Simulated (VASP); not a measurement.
Input for VASP

File KPOINTS:
```
Automatic mesh
0
Gamma
11 11 11
0 0 0
```

### POSCAR
```
Ag
1
    0.0000000000     2.0859000000     2.0859000000
    2.0859000000     0.0000000000     2.0859000000
    2.0859000000     2.0859000000     0.0000000000
Ag
1
Direct
  0.0000000000   0.0000000000   0.0000000000
```

**INCAR**
```
SYSTEM = Ag
PREC = Accurate
ENCUT = 400
EDIFF = 1E-6
NELM = 100
ALGO = Normal
LREAL = .FALSE.
LASPH = .TRUE.
ISMEAR = 1
SIGMA = 1.0
GGA = PE
LMAXMIX = 4
LWAVE = .FALSE.
LCHARG = .FALSE.
ISIF = 2
```

POTCAR, in this order: Ag (PBE.64 set). Program: vasp_std.

What VASP printed:

standard output:
```
 POSCAR found type information on POSCAR Ag
 POSCAR found :  1 types and       1 ions
 Reading from existing POTCAR
 Reading from existing POTCAR
 LDA part: xc-table for (Slater+PW92), standard interpolation
 POSCAR, INCAR and KPOINTS ok, starting setup
 WAVECAR not read
 entering main loop
       N       E                     dE             d eps       ncg     rms          rms(c)
DAV:   1     0.356052154189E+02    0.35605E+02   -0.48623E+03  1113   0.866E+02
DAV:   2    -0.267794837117E+01   -0.38283E+02   -0.36112E+02  1030   0.178E+02
DAV:   3    -0.295237676135E+01   -0.27443E+00   -0.27439E+00  1178   0.187E+01
DAV:   4    -0.295295799622E+01   -0.58123E-03   -0.58123E-03  1165   0.838E-01
DAV:   5    -0.295296203825E+01   -0.40420E-05   -0.40427E-05  1145   0.645E-02    0.442E+00
DAV:   6    -0.272659328946E+01    0.22637E+00   -0.11212E+00  1022   0.113E+01    0.296E+00
DAV:   7    -0.272044462971E+01    0.61487E-02   -0.74982E-03  1061   0.932E-01    0.170E+00
DAV:   8    -0.271809414812E+01    0.23505E-02   -0.69055E-04  1042   0.268E-01    0.619E-02
DAV:   9    -0.271810386966E+01   -0.97215E-05   -0.78545E-06  1184   0.262E-02    0.135E-02
DAV:  10    -0.271811030527E+01   -0.64356E-05   -0.39805E-06  1093   0.248E-02    0.443E-03
DAV:  11    -0.271811005120E+01    0.25407E-06   -0.84729E-08   521   0.315E-03
   1 F= -.27181101E+01 E0= -.27186639E+01  d E =0.166140E-02
```

**OUTCAR**
```
------------------------ aborting loop because EDIFF is reached ----------------------------------------
  FORCE on cell =-STRESS in cart. coord.  units (eV):
  Direction    XX          YY          ZZ          XY          YZ          ZX
  --------------------------------------------------------------------------------------
  Total       -0.2240000     -0.2240000     -0.2240000     -0.0000000      0.0000000     -0.0000000
  in kB      -19.7718867    -19.7718867    -19.7718867     -0.0000000      0.0000000     -0.0000000
  external PRESSURE =     -19.7718867 kB  Pullay stress =       0.0000000 kB
  volume of cell :       18.15
      direct lattice vectors                 reciprocal lattice vectors
     0.000000000  2.085900000  2.085900000    -0.239704684  0.239704684  0.239704684
     2.085900000  0.000000000  2.085900000     0.239704684 -0.239704684  0.239704684
     2.085900000  2.085900000  0.000000000     0.239704684  0.239704684 -0.239704684
 POSITION                                       TOTAL-FORCE (eV/Angst)
 -----------------------------------------------------------------------------------
      0.00000      0.00000      0.00000        -0.000000     -0.000000      0.000000
 -----------------------------------------------------------------------------------
    total drift:                               -0.000000     -0.000000     -0.000000
  FREE ENERGIE OF THE ION-ELECTRON SYSTEM (eV)
  ---------------------------------------------------
  free  energy   TOTEN  =        -2.7181100512 eV

  energy  without entropy=       -2.7197714556  energy(sigma->0) =       -2.71866385
```
(Selected blocks of OUTCAR.)

**Question.** Read input and log: which fault does this run have?
A. SIGMA is far too large
B. a line-mode KPOINTS file was used for a self-consistent run
C. POTIM is too large for the ionic optimiser
D. one atom is typed twice, on or next to the same site

**Answer.** A, SIGMA is far too large. The run ends without an error. Against the sound run, the energy per atom (σ→0) falls by 0.003 eV/atom; the pressure rises by 0.15 GPa.

To mend it, set SIGMA = 0.1.

The mended run (PBE GGA, plane waves, VASP's PBE PAW potentials (set 64)) converges, and its OSZICAR ends with
```
   1 F= -.27161120E+01 E0= -.27158716E+01  d E =-.721218E-03
```

The compound is Ag in the fcc structure. The cell was not relaxed at this level.
